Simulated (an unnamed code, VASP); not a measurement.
# GaAs: VASP beside the unnamed code, part 2 of 2

Aim: how closely do two programs agree when they are given the same cell, functional and k mesh? Of the first pair: The cell is taken from a series of runs on this material, whose earlier steps may have relaxed, scaled, displaced or heated it; both programs get it as it stands.

VASP 6.6.1 and the unnamed code.

So far: The starting structure; the unnamed code: relaxation of cell and atoms, PBEsol; VASP: relaxation of cell and atoms, PBEsol; Comparison.

### 5. The unnamed code: relaxation, PBEsol

Level of this step: the unnamed code beside VASP: Kohn-Sham DFT, plane waves, PBEsol (unnamed code).

This run makes the geometry at which the two programs are then compared.

The structure compared here is the end of the unnamed-code relaxation.

File input.yaml:

```yaml
crystal:
  lattice:
    - [0.0, 2.6517001573, 2.6517001573]
    - [2.6517001573, 0.0, 2.6517001573]
    - [2.6517001573, 2.6517001573, 0.0]
  atoms:
    - { symbol: As, position: [0.5, 0.5, 0.5] }
    - { symbol: Ga, position: [0.0, 0.0, 0.0] }
kpoints:
  mp_grid: { grid: [14, 14, 14] }
scf:
  occupations: { method: fermi_dirac, width: 0.05 }
hamiltonian:
  xc: pbesol
  pseudopotentials: { kind: paw, paw: { folder: soft_1 }, xc_functional: pbe }
basis:
  ecutwfc: 600
output:
  forces: true
  stress: true
relax:
  f_tol: 0.005
  max_steps: 70
  cell: { stress_tol: 0.02, p_target: -4 }
```

Run with:

```sh
$ dft run input.yaml --threads 4 --pin off --max-ram 10240MiB --backend cpu --events-out ev --progress --plain --runs-dir out
```

Numbers of over 12 decimals in the logs are rounded to 6 here.

Output:

```text
[...]
Crystal: 2 atoms, lattice volume = 37.291 Å³
Basis set: ecut = 600 eV, 1243 PW (Γ), exchange–correlation on 60×60×60 points (8 copies of the dense FFT grid, shifted against one another)
Bands: 18, of which v1, the nominal top of the filled ones, is band 14 counted from 1 (13 counted from 0)
Symmetry: 48 space group operations
[...]
k-points: 104 of 2744
[...]
0.000000      -3.989928      -0.000000
        0.000000       0.000000      -3.989928
  P = ⅓ Tr σ = -3.9899 GPa (-39.899 kbar)
--- Relaxed structure (3 steps of the walk, 3 accepted, 1 SCFs on fresh bases) ---
[...]
cell:  # Å, volume = 39.4272 Å³
    - [0, 2.701398, 2.701398]
    - [2.701398, 0, 2.701398]
    - [2.701398, 2.701398, 0]
  atoms:
    - { symbol: As, position: [0.500000, 0.500000, 0.500000] }
    - { symbol: Ga, position: [0, 0, 0] }
[key lines of the parts left out:]
SCF converged after 7 iterations
Free energy (F): -8556.307126 eV
Fermi energy:    9.584519 eV
```

The job ended after 3.5 s (4 threads of Intel Xeon 6975P-C (Granite Rapids), shared host; peak memory 0.52 GiB).

### 6. VASP: single point, PBEsol, pair 2

The same cell, functional, mesh and smearing now go to VASP, with its own data sets.

File INCAR:

```
SYSTEM = GaAs
PREC = Accurate
ENCUT = 500
EDIFF = 1E-06
NELM = 120
ISMEAR = -1
SIGMA = 0.05
LREAL = .FALSE.
ALGO = Normal
GGA = PS
NBANDS = 15
LORBIT = 11
LWAVE = .FALSE.
LCHARG = .FALSE.
ISIF = 2
LASPH = .TRUE.
GGA_COMPAT = .FALSE.
KPAR = 2
```

File POSCAR:

```
GaAs
1.0
    0.0000000000      2.7013980146      2.7013980146
    2.7013980146      0.0000000000      2.7013980146
    2.7013980146      2.7013980146      0.0000000000
As Ga
1 1
Direct
    0.5000000000      0.5000000000      0.5000000000
    0.0000000000      0.0000000000      1.0000000000
```

File KPOINTS:

```
Automatic mesh
0
Gamma
14 14 14
0 0 0
```

PAW data sets: As and Ga_d (PBE family, release 64).

Run with:

```sh
$ mpirun -np 2 vasp_std
```

Output:

```text
[banner, memory and clock lines left out]
running    2 mpi-ranks, on    1 nodes
[...]
[... a notice as in an earlier step ...]

 LDA part: xc-table for (Slater+PW92), standard interpolation
 POSCAR, INCAR and KPOINTS ok, starting setup
[...]
entering main loop
       N       E                     dE             d eps       ncg     rms          rms(c)
DAV:   1     0.758777656729E+02    0.75878E+02   -0.88605E+03  3191   0.170E+03
DAV:   2    -0.307199210176E+01   -0.78950E+02   -0.76068E+02  3505   0.311E+02
DAV:   3    -0.855291363635E+01   -0.54809E+01   -0.54420E+01  3827   0.646E+01
DAV:   4    -0.862688243164E+01   -0.73969E-01   -0.73938E-01  3670   0.810E+00
[...]
DAV:   9    -0.852947763773E+01    0.34099E-05   -0.23137E-04  4066   0.273E-01    0.415E-02
DAV:  10    -0.852947549336E+01    0.21444E-05   -0.11203E-05  3889   0.367E-02    0.159E-02
DAV:  11    -0.852947580694E+01   -0.31358E-06   -0.46871E-06  4170   0.360E-02
   1 F= -.85294758E+01 E0= -.85232095E+01  d E =-.125326E-01
```

Hardware: 2 MPI ranks of Intel Xeon Platinum 8375C at 2.90GHz (Ice Lake), shared host.

OUTCAR, selected parts (step 6):

```text
  Total       -0.9559448     -0.9559448     -0.9559448     -0.0000000      0.0000000     -0.0000000
  in kB      -38.8461228    -38.8461228    -38.8461228     -0.0000000      0.0000000     -0.0000000
  external PRESSURE =     -38.8461228 kB  Pullay stress =       0.0000000 kB

 POSITION                                       TOTAL-FORCE (eV/Angst)
 -----------------------------------------------------------------------------------
      2.70140      2.70140      2.70140         0.000000      0.000000     -0.000000
      0.00000      0.00000      0.00000        -0.000000     -0.000000      0.000000
 -----------------------------------------------------------------------------------
    total drift:                               -0.000000      0.000000      0.000000

  FREE ENERGIE OF THE ION-ELECTRON SYSTEM (eV)
  ---------------------------------------------------
  free  energy   TOTEN  =        -8.5294758069 eV

  energy  without entropy=       -8.5169432219  energy(sigma->0) =       -8.52320951

[... 1 part as in an earlier step ...]

[... 2 further parts left out ...]
[key lines of the parts left out:]
E-fermi :   5.0012
```

The run ends at a pressure of -3.88 GPa.

### 7. Comparison

What differs besides the data sets and the points named for the pairs above, as far as they apply: the data sets hold 28 valence electrons in the unnamed code (on its PAW soft_1 files) and 18 in VASP; the unnamed code's pressure holds a Pulay correction, VASP's none. Total energies have different zeros and are not compared.

Compared:

| quantity | unnamed code | VASP | difference |
| --- | --- | --- | --- |
| pressure (GPa) | -3.99 | -3.88 | -0.11 |

### 8. The unnamed code: relaxation, PBEsol

This run makes the geometry at which the two programs are then compared. The cell compared in this pair holds 35.33 Å³, against 39.43 Å³ for the pair before.

The structure compared here is the end of the unnamed-code relaxation.

Changes to input.yaml since step 5:

```diff
@@ -20,2 +20,6 @@
   stress: true
+  write_density: true
+  write_potential: true
+  elf: true
+  volumetric_format: npy
 relax:
@@ -23,2 +27,2 @@
   max_steps: 70
-  cell: { stress_tol: 0.02, p_target: -4 }
+  cell: { stress_tol: 0.02, p_target: 5 }
```

Run with:

```sh
$ dft run input.yaml --threads 4 --pin off --max-ram 10240MiB --backend cpu --events-out ev --progress --plain --runs-dir out
```

Output:

```text
[...]
Crystal: 2 atoms, lattice volume = 37.291 Å³
Basis set: ecut = 600 eV, 1243 PW (Γ), exchange–correlation on 60×60×60 points (8 copies of the dense FFT grid, shifted against one another)
Bands: 18, of which v1, the nominal top of the filled ones, is band 14 counted from 1 (13 counted from 0)
Symmetry: 48 space group operations
[...]
k-points: 104 of 2744
[...]
k-point 103: bands = [... 10 lower, 1.2875, 5.3325, 6.0542, 6.7211, 13.4657, 16.2496, 18.0620, 20.0605]
--- Relaxed structure (4 steps of the walk, 4 accepted, 1 SCFs on fresh bases) ---
[...]
cell:  # Å, volume = 35.3328 Å³
    - [0, 2.604449, 2.604449]
    - [2.604449, 0, 2.604449]
    - [2.604449, 2.604449, 0]
  atoms:
    - { symbol: As, position: [0.5, 0.5, 0.5] }
    - { symbol: Ga, position: [0, 0, 0] }
[key lines of the parts left out:]
SCF converged after 7 iterations
Free energy (F): -8556.306419 eV
Fermi energy:    11.300410 eV
P = ⅓ Tr σ = 4.9961 GPa (49.961 kbar)
```

Elapsed: 4.8 s, on 4 threads of Intel Xeon 6975P-C (Granite Rapids), shared host; peak memory 0.52 GiB.

### 9. VASP: single point, PBEsol, pair 3

The same cell, functional, mesh and smearing now go to VASP, with its own data sets.

INCAR is that of step 6.

File POSCAR:

```
GaAs
1.0
    0.0000000000      2.6044487900      2.6044487900
    2.6044487900      0.0000000000      2.6044487900
    2.6044487900      2.6044487900      0.0000000000
As Ga
1 1
Direct
    0.5000000000      0.5000000000      0.5000000000
    0.0000000000      0.0000000000      0.0000000000
```

KPOINTS is that of step 6.

Run with:

```sh
$ mpirun -np 2 vasp_std
```

Output:

```text
[... set-up lines as in an earlier step ...]
 entering main loop
       N       E                     dE             d eps       ncg     rms          rms(c)
DAV:   1     0.769002278829E+02    0.76900E+02   -0.88910E+03  3349   0.177E+03
DAV:   2    -0.318573167163E+01   -0.80086E+02   -0.76694E+02  3470   0.320E+02
DAV:   3    -0.856925866322E+01   -0.53835E+01   -0.53271E+01  3869   0.637E+01
DAV:   4    -0.863556140217E+01   -0.66303E-01   -0.66255E-01  3712   0.756E+00
[...]
DAV:  10    -0.852282530937E+01    0.59567E-06   -0.13444E-05  3701   0.349E-02    0.397E-02
DAV:  11    -0.852282313350E+01    0.21759E-05   -0.95387E-06  4708   0.498E-02    0.297E-03
DAV:  12    -0.852282296873E+01    0.16477E-06   -0.66590E-07  2316   0.132E-02
   1 F= -.85228230E+01 E0= -.85173995E+01  d E =-.108470E-01
```

Parts of OUTCAR (step 9):

```text
  Total        1.1612343      1.1612343      1.1612343     -0.0000000     -0.0000000     -0.0000000
  in kB       52.6566191     52.6566191     52.6566191     -0.0000000     -0.0000000     -0.0000000
  external PRESSURE =      52.6566191 kB  Pullay stress =       0.0000000 kB

 POSITION                                       TOTAL-FORCE (eV/Angst)
 -----------------------------------------------------------------------------------
      2.60445      2.60445      2.60445        -0.000000      0.000000     -0.000000
      0.00000      0.00000      0.00000         0.000000     -0.000000      0.000000
 -----------------------------------------------------------------------------------
    total drift:                               -0.000000      0.000000      0.000000

  FREE ENERGIE OF THE ION-ELECTRON SYSTEM (eV)
  ---------------------------------------------------
  free  energy   TOTEN  =        -8.5228229687 eV

  energy  without entropy=       -8.5119760004  energy(sigma->0) =       -8.51739948

[... 1 part as in an earlier step ...]

[... 2 further parts left out ...]
[key lines of the parts left out:]
E-fermi :   6.1932
```

The run ends at a pressure of 5.27 GPa.

### 10. Comparison

What differs besides the data sets and the points named for the pairs above, as far as they apply: the data sets hold 28 valence electrons in the unnamed code (on its PAW soft_1 files) and 18 in VASP. Total energies have different zeros and are not compared.

Compared:

| quantity | unnamed code | VASP | difference |
| --- | --- | --- | --- |
| pressure (GPa) | 5.00 | 5.27 | -0.27 |

### 11. Outcome

- difference in volume (relaxation of cell and atoms, PBEsol): -0.24 %
- difference in pressure (single point, PBEsol, pair 2): -0.11 GPa
- difference in pressure (single point, PBEsol, pair 3): -0.27 GPa

The difference in pressure is -0.27 GPa (single point, PBEsol, pair 3), within the 1 GPa picked in this series as the mark of a large difference. The data sets hold unlike numbers of valence electrons (28 in the unnamed code and 18 in VASP), so part of the differences may come from the potentials. 4 further pairs of this series are not shown here. Such differences can come from data sets, numerical settings and the points named under the comparisons, not from the functional's error against experiment.

[Lines on the potential files, build, host, timing and source positions are cut from VASP's logs without a mark.]

[Logs are printed without paths, hosts, clocks, repeated set-up lines and the standing remarks that a program may print on its own settings, such as how far it seeks lower states.]

[Hosts, paths, dates, database ids (printed as entryN), source tags and the programs' standing remarks are cut or masked in the printed files.]

[VASP runs that did not converge can be left out without a line of their own.]
